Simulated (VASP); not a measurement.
# Si (a cell with a defect) in VASP: relaxation of the atoms with PBE

Aim: the relaxation of the atoms of Si (a cell with a defect) with PBE.

All numbers are computed with VASP 6.6.1; they aren't measurements. Logs are shortened: lines on timing, memory, paths and dates and some standing lists are left out, and cuts for length are marked.

**1. The cell of the first run**

The cell holds a defect, 17 atoms: a = 7.679 Å, b = 7.679 Å, c = 7.679 Å, α = 60.00°, β = 60.00°, γ = 60.00°.

**2. Relaxation of the atoms, PBE**

Input file INCAR:

```
SYSTEM = Si
PREC     = Accurate       ! precision mode
ENCUT    = 520            ! plane-wave cutoff, eV
EDIFF    = 1E-6           ! SCF threshold, eV
ISMEAR   = -1             ! smearing method
SIGMA    = 0.02           ! smearing width, eV
LREAL    = Auto         
LASPH    = .TRUE.         ! aspherical terms in the spheres
NELM     = 60             ! most SCF steps
ALGO     = Normal         ! electronic algorithm
ISIF     = 2              ! what is computed and relaxed
LWAVE    = .FALSE.        ! write WAVECAR
LCHARG   = .FALSE.        ! write CHGCAR
GGA      = PE             ! functional
IBRION   = 2              ! ionic algorithm
NSW      = 80             ! ionic steps
EDIFFG   = -0.03          ! ionic threshold
```

Input file KPOINTS:

```
Automatic mesh
0
G
  2 2 2
  0 0 0
```

Input file POSCAR:

```
Si
1.0
    0.0000000000      5.4300000000      5.4300000000
    5.4300000000      0.0000000000      5.4300000000
    5.4300000000      5.4300000000      0.0000000000
Si
17
Direct
    0.0000000000      0.0000000000      0.0000000000
    0.1250000000      0.1250000000      0.1250000000
    0.0000000000      0.0000000000      0.5000000000
    0.1250000000      0.1250000000      0.6250000000
    0.0000000000      0.5000000000      0.0000000000
    0.1250000000      0.6250000000      0.1250000000
    0.0000000000      0.5000000000      0.5000000000
    0.1250000000      0.6250000000      0.6250000000
    0.5000000000      0.0000000000      0.0000000000
    0.6250000000      0.1250000000      0.1250000000
    0.5000000000      0.0000000000      0.5000000000
    0.6250000000      0.1250000000      0.6250000000
    0.5000000000      0.5000000000      0.0000000000
    0.6250000000      0.6250000000      0.1250000000
    0.5000000000      0.5000000000      0.5000000000
    0.6250000000      0.6250000000      0.6250000000
    0.7444620800      0.7469356100      0.7484290700
```

Potentials or basis: VASP PAW PBE potentials, release 64 (Si).

The run is started by

```bash
cat potpaw_PBE.64/Si/POTCAR > POTCAR
mpirun -np 1 vasp_std > vasp.out
```

OUTCAR:

```text
SYSTEM = Si
   PREC = Accurate
   ENCUT = 520
   EDIFF = 1E-6
   ISMEAR = -1
   LREAL = Auto
   LASPH = .TRUE.
   NELM = 60
   ISIF = 2
   GGA = PE
   IBRION = 2
   NSW = 80
   EDIFFG = -0.03

 ion  position               nearest neighbor table
   1  0.000  0.000  0.000-   2 2.35   4 2.35   6 2.35  10 2.35
   2  0.125  0.125  0.125-   1 2.35   3 2.35   5 2.35   9 2.35
   3  0.000  0.000  0.500-   2 2.35   4 2.35   8 2.35  12 2.35  17 2.76
   4  0.125  0.125  0.625-   1 2.35   3 2.35   7 2.35  11 2.35
   5  0.000  0.500  0.000-   2 2.35   6 2.35   8 2.35  14 2.35  17 2.75
   6  0.125  0.625  0.125-   1 2.35   5 2.35   7 2.35  13 2.35
   7  0.000  0.500  0.500-   4 2.35   6 2.35   8 2.35  16 2.35  17 2.69
   8  0.125  0.625  0.625-   3 2.35   5 2.35   7 2.35  15 2.35  17 2.39
   9  0.500  0.000  0.000-   2 2.35  10 2.35  12 2.35  14 2.35  17 2.74
  10  0.625  0.125  0.125-   1 2.35   9 2.35  11 2.35  13 2.35
  11  0.500  0.000  0.500-   4 2.35  10 2.35  12 2.35  16 2.35  17 2.68
  12  0.625  0.125  0.625-   3 2.35   9 2.35  11 2.35  15 2.35  17 2.37
  13  0.500  0.500  0.000-   6 2.35  10 2.35  14 2.35  16 2.35  17 2.67
  14  0.625  0.625  0.125-   5 2.35   9 2.35  13 2.35  15 2.35  17 2.36
  15  0.500  0.500  0.500-   8 2.35  12 2.35  14 2.35  16 2.35
  16  0.625  0.625  0.625-  17 2.29  11 2.35  13 2.35  15 2.35   7 2.35
  17  0.744  0.747  0.748-  16 2.29  14 2.36  12 2.37   8 2.39  13 2.67  11 2.68   7 2.69   9 2.74
                             5 2.75   3 2.76

  LATTYP: Found a face centered cubic cell.
 ALAT       =    10.8600000000

  Lattice vectors:

 A1 = (   0.0000000000,   5.4300000000,   5.4300000000)
 A2 = (   5.4300000000,   0.0000000000,   5.4300000000)
 A3 = (   5.4300000000,   5.4300000000,   0.0000000000)

Analysis of symmetry for initial positions (statically):
=====================================================================
 Subroutine PRICEL returns:
 Original cell was already a primitive cell.

 Routine SETGRP: Setting up the symmetry group for a
 face centered cubic supercell.

 Subroutine GETGRP returns: Found  1 space group operations
 (whereof  1 operations were pure point group operations)
 out of a pool of 48 trial point group operations.

The static configuration has the point symmetry C_1 .

Analysis of symmetry for dynamics (positions and initial velocities):
=====================================================================
 Subroutine PRICEL returns:
 Original cell was already a primitive cell.

 Routine SETGRP: Setting up the symmetry group for a
 face centered cubic supercell.

 Subroutine GETGRP returns: Found  1 space group operations
 (whereof  1 operations were pure point group operations)
 out of a pool of 48 trial point group operations.

The dynamic configuration has the point symmetry C_1 .

 Subroutine INISYM returns: Found  1 space group operations
 (whereof  1 operations are pure point group operations),
 and found     1 'primitive' translations

----------------------------------------------------------------------------------------

                                     Primitive cell

  volume of cell :     320.2060

  direct lattice vectors                    reciprocal lattice vectors
     0.000000000  5.430000000  5.430000000    -0.092081031  0.092081031  0.092081031
     5.430000000  0.000000000  5.430000000     0.092081031 -0.092081031  0.092081031
     5.430000000  5.430000000  0.000000000     0.092081031  0.092081031 -0.092081031

  length of vectors
     7.679179644  7.679179644  7.679179644     0.159489025  0.159489025  0.159489025

  position of ions in fractional coordinates (direct lattice)
     0.000000000  0.000000000  0.000000000
     0.125000000  0.125000000  0.125000000
     0.000000000  0.000000000  0.500000000
     0.125000000  0.125000000  0.625000000
     0.000000000  0.500000000  0.000000000
     0.125000000  0.625000000  0.125000000
[... 9 lines left out ...]
     0.625000000  0.625000000  0.625000000
     0.744462080  0.746935610  0.748429070

  ion indices of the primitive-cell ions
   primitive index   ion index
                 1           1
                 2           2
                 3           3
                 4           4
                 5           5
                 6           6
[... 9 lines left out ...]
                16          16
                17          17

----------------------------------------------------------------------------------------

 KPOINTS: Automatic mesh

Automatic generation of k-mesh.
 Grid dimensions read from file:
 generate k-points for:    2    2    2

 Generating k-lattice:

  Cartesian coordinates                     Fractional coordinates (reciprocal lattice)
    -0.046040516  0.046040516  0.046040516     0.500000000  0.000000000  0.000000000
     0.046040516 -0.046040516  0.046040516     0.000000000  0.500000000  0.000000000
     0.046040516  0.046040516 -0.046040516     0.000000000  0.000000000  0.500000000

  Length of vectors
     0.079744512  0.079744512  0.079744512

  Shift w.r.t. Gamma in fractional coordinates (k-lattice)
     0.000000000  0.000000000  0.000000000

 Subroutine IBZKPT returns following result:
 ===========================================

 Found      8 irreducible k-points:

 Following reciprocal coordinates:
            Coordinates               Weight
  0.000000  0.000000  0.000000      1.000000
  0.500000  0.000000  0.000000      1.000000
  0.000000  0.500000  0.000000      1.000000
  0.000000  0.000000  0.500000      1.000000
  0.500000  0.500000  0.500000      1.000000
  0.500000  0.500000  0.000000      1.000000
  0.000000  0.500000  0.500000      1.000000
  0.500000  0.000000  0.500000      1.000000
   k-points           NKPTS =      8   k-points in BZ     NKDIM =      8   number of bands    NBANDS=     43
   number of dos      NEDOS =    301   number of ions     NIONS =     17
   total plane-waves  NPLWV = 216000
   dimension x,y,z NGX =    60 NGY =   60 NGZ =   60
   dimension x,y,z NGXF=   120 NGYF=  120 NGZF=  120
   ions per type =              17
   NGX,Y,Z   is equivalent  to a cutoff of  12.99, 12.99, 12.99 a.u.
   NGXF,Y,Z  is equivalent  to a cutoff of  25.98, 25.98, 25.98 a.u.
 SYSTEM =  Si
   PREC   = accura    normal or accurate (medium, high low for compatibility)
   ISTART =      0    job   : 0-new  1-cont  2-samecut
   ICHARG =      2    charge: 1-file 2-atom 10-const
   ISPIN  =      1    spin polarized calculation?
   LNONCOLLINEAR =      F non collinear calculations
   LSORBIT =      F    spin-orbit coupling
   LASPH  =      T    aspherical Exc in radial PAW
   ENCUT  =  520.0 eV  38.22 Ry    6.18 a.u.  14.28 14.28 14.28*2*pi/ulx,y,z
   NELM   =     60;   NELMIN=  2; NELMDL= -5     # of ELM steps
   EDIFF  = 0.1E-05   stopping-criterion for ELM
   LREAL  =      T    real-space projection
   EDIFFG = -.3E-01   stopping-criterion for IOM
   NSW    =     80    number of steps for IOM
   IBRION =      2    ionic relax: 0-MD 1-quasi-New 2-CG
   NFREE  =      1    steps in history (QN), initial steepest desc. (CG)
   ISIF   =      2    stress and relaxation
   ISYM   =      2    0-nonsym 1-usesym 2-fastsym
   POTIM  = 0.5000    time-step for ionic-motion
   TEBEG  =    0.0;   TEEND  =   0.0 temperature during run
   PSTRESS=    0.0 pullay stress
   NELECT =      68.0000    total number of electrons
   NUPDOWN=      -1.0000    fix difference up-down
   EMIN   =  10.00;   EMAX   =-10.00  energy-range for DOS
   EFERMI =   0.00;   METHOD = LEGACY
   ISMEAR =    -1;   SIGMA  =   0.02  broadening in eV -4-tet -1-fermi 0-gaus
   EFERMI_NEDOS =   21; number of points for ismear=-14 and -15
   IALGO  =     38    algorithm
   IMIX   =      4    mixing-type and parameters
     AMIX     =   0.40;   BMIX     =  1.00
     AMIX_MAG =   1.60;   BMIX_MAG =  1.00
  volume/ion in A,a.u.               =      18.84       127.11
  Fermi-wavevector in a.u.,A,eV,Ry     =   0.976715  1.845724 12.979587  0.953973
  Thomas-Fermi vector in A             =   2.107356
   LORBIT       =      0    0 simple, 1 ext, 2 COOP (PROOUT), +10 PAW based schemes
   GGA     = PE    functional components
   LHFCALC =     F    Hartree Fock is set to
   AEXX    =    0.0000 exact exchange contribution
   IVDW    =     0    specifies the selected vdW correction
   LEPSILON=     F    determine dielectric tensor
   LRPA    =     F    only Hartree local field effects (RPA)
 conjugate gradient relaxation of ions
 non-spin polarized calculation
  energy-cutoff  :      520.00
  volume of cell :      320.21
 maximum number of plane-waves:      8646
 NGX is ok and might be reduce to    60
   NGX = 29   NGY = 29   NGZ = 29

--------------------------------------- Ionic step        1  -------------------------------------------

 number of electron      68.0000003 magnetization

 Free energy of the ion-electron system (eV)
  ---------------------------------------------------
  ext. energy  EPLUGINS =         0.00000000
  ---------------------------------------------------
  free energy    TOTEN  =       -87.85547245 eV

  energy without entropy =      -87.84586878  energy(sigma->0) =      -87.85067061

------------------------ aborting loop because EDIFF is reached ----------------------------------------

  FORCE on cell =-STRESS in cart. coord.  units (eV):
  Direction    XX          YY          ZZ          XY          YZ          ZX
  --------------------------------------------------------------------------------------
  -------------------------------------------------------------------------------------
  Total       11.6719036     11.6807021     11.6887895      0.6151353      0.3542608      0.5146867
  in kB       58.4013372     58.4453611     58.4858271      3.0778804      1.7725731      2.5752774
  external PRESSURE =      58.4441751 kB  Pullay stress =       0.0000000 kB

 VOLUME and BASIS-vectors are now :
 -----------------------------------------------------------------------------
  energy-cutoff  :      520.00
  volume of cell :      320.21
      direct lattice vectors                 reciprocal lattice vectors
     0.000000000  5.430000000  5.430000000    -0.092081031  0.092081031  0.092081031
     5.430000000  0.000000000  5.430000000     0.092081031 -0.092081031  0.092081031
     5.430000000  5.430000000  0.000000000     0.092081031  0.092081031 -0.092081031
[... 273 lines left out ...]
      6.75524      6.75565      6.75589        -0.000830     -0.004754     -0.007098
      8.13615      8.13088      8.12777         0.018731      0.030142      0.037339
 -----------------------------------------------------------------------------------
    total drift:                               -0.001450     -0.001269     -0.000296

  FREE ENERGIE OF THE ION-ELECTRON SYSTEM (eV)
  ---------------------------------------------------
  free  energy   TOTEN  =       -87.9953166367 eV

  energy  without entropy=      -87.9850930577  energy(sigma->0) =      -87.99020485

--------------------------------------- Ionic step        7  -------------------------------------------

 number of electron      68.0000000 magnetization

 Free energy of the ion-electron system (eV)
  ---------------------------------------------------
  ext. energy  EPLUGINS =         0.00000000
  ---------------------------------------------------
  free energy    TOTEN  =       -87.99549965 eV

  energy without entropy =      -87.98531580  energy(sigma->0) =      -87.99040772

 E-fermi :   6.9113     XC(G=0):  -9.6743

 val. band max:        6.6845176214   @ k =   0.0000   0.0000   0.0000
 cond. band min:       6.9258947029   @ k =   0.0000   0.5000   0.5000
 fundamental gap:      0.2413770815
 Fermi energy:         6.9112646571

 k-point     1 :       0.0000    0.0000    0.0000
  band No.  band energies     occupation
      1      -6.3192      2.00000
      2      -3.7756      2.00000
      3      -3.6293      2.00000
      4      -3.6276      2.00000
      5      -3.6270      2.00000
      6      -2.8052      2.00000
[... 383 lines left out ...]
      2.71488      2.71449      0.03220         0.005839      0.001547     -0.007799
      4.07730      4.07699      1.35143        -0.002039      0.000292      0.006672
      2.71498      0.03236      2.71432         0.007065     -0.007959      0.001050
      4.07753      1.35136      4.07703        -0.003577      0.007194      0.000109
[... 9 lines left out ...]
      6.75571      6.75590      6.75601         0.001482     -0.001071     -0.002466
      8.13735      8.13286      8.13018         0.007764      0.014345      0.018314
 -----------------------------------------------------------------------------------
    total drift:                               -0.003163     -0.001684     -0.002789

  FREE ENERGIE OF THE ION-ELECTRON SYSTEM (eV)
  ---------------------------------------------------
  free  energy   TOTEN  =       -87.9954996537 eV

  energy  without entropy=      -87.9853157960  energy(sigma->0) =      -87.99040772

 reached required accuracy - stopping structural energy minimisation
```

Wall time 13 min (1 thread of Oxide Virtual Turin-like, shared host); peak memory 0.49 GiB.

Results:

| Quantity | Value |
| --- | --- |
| Free energy | -87.9955 eV |
| Energy gained by relaxing | 8.2 meV/atom |
| Ionic steps | 7 |
| Pressure after relaxing | 5.3 GPa |
| Largest force after relaxing | 0.025 eV/Å |
| Band gap on the k mesh | zero (bands 34 and 35 overlap by 0.26 eV) |

Forces on the atoms (eV/Å):
```
Si   0.002  0.002  0.002
Si  -0.006 -0.004 -0.003
Si   0.006  0.002 -0.008
Si  -0.002  0.000  0.007
Si   0.007 -0.008  0.001
Si  -0.004  0.007  0.000
Si   0.008 -0.013 -0.012
Si  -0.017  0.007  0.005
Si  -0.007  0.005  0.003
Si   0.007 -0.004 -0.002
Si  -0.011  0.007 -0.009
Si   0.007 -0.018  0.003
Si  -0.009 -0.009  0.007
Si   0.007  0.004 -0.019
Si   0.002  0.006  0.009
Si   0.001 -0.001 -0.002
Si   0.008  0.014  0.018
```

The path:
```
step  energy change (eV)  largest force (eV/Å)  pressure (GPa)
   1              0.0000                1.3352            5.84
   2             -0.1343                0.2039            5.35
   3             -0.1345                0.2565            5.34
   4             -0.1389                0.0883            5.32
   5             -0.1389                0.0907            5.32
   6             -0.1398                0.0515            5.33
   7             -0.1400                0.0245            5.34
```

Final structure:
```xyz
17
Lattice="0.0000 5.4300 5.4300 5.4300 0.0000 5.4300 5.4300 5.4300 0.0000" Properties=species:S:1:pos:R:3 pbc="T T T"
Si    0.0002    0.0004    0.0004
Si    1.3534    1.3531    1.3530
Si    2.7149    2.7145    0.0322
Si    4.0773    4.0770    1.3514
Si    2.7150    0.0324    2.7143
Si    4.0775    1.3514    4.0770
Si    5.3963    2.7136    2.7135
Si    6.7695    4.0908    4.0909
Si    0.0326    2.7147    2.7145
Si    1.3513    4.0776    4.0774
Si    2.7138    5.3960    2.7137
Si    4.0929    6.7675    4.0930
Si    2.7139    2.7138    5.3959
Si    4.0942    4.0943    6.7663
Si    5.4240    5.4206    5.4185
Si    6.7557    6.7559    6.7560
Si    8.1374    8.1329    8.1302
```

Caveat: the k points lie up to 0.50 Å⁻¹ apart.

The gap in the log of VASP goes by the Fermi energy; the results here count the filled bands.